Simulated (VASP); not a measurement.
Input:

```yaml
crystal:
  lattice:
    - [3.67431, 0.00000, 0.00000]
    - [-1.83716, 3.18205, 0.00000]
    - [0.00000, 0.00000, 6.22883]
  atoms:
    - { symbol: Sn, position: [0.00404, 0.98739, 0.00577] }
    - { symbol: S, position: [0.33438, 0.68162, 0.22859] }
    - { symbol: S, position: [0.66158, 0.33099, 0.76563] }
```

The numbers are results of PBEsol GGA, VASP's PBE PAW potentials (set 64) (plane waves; VASP 6.6.1), not measurements. Settings: 300 eV cut-off, 5×5×3 Γ-centred mesh, Gaussian smearing of 0.010 eV, potentials Sn_d S.

### Question
Estimate the energy per atom (σ→0).

### Answer

The energy per atom (σ→0) comes out as -4726 meV/atom.

Total energies compare only between runs with the same potentials, cut-off and functional.

The structure comes from a computed database's SnS2 entry; how it stands against other phases isn't given here. The cell was not relaxed at this level, atoms are displaced from their ideal sites.
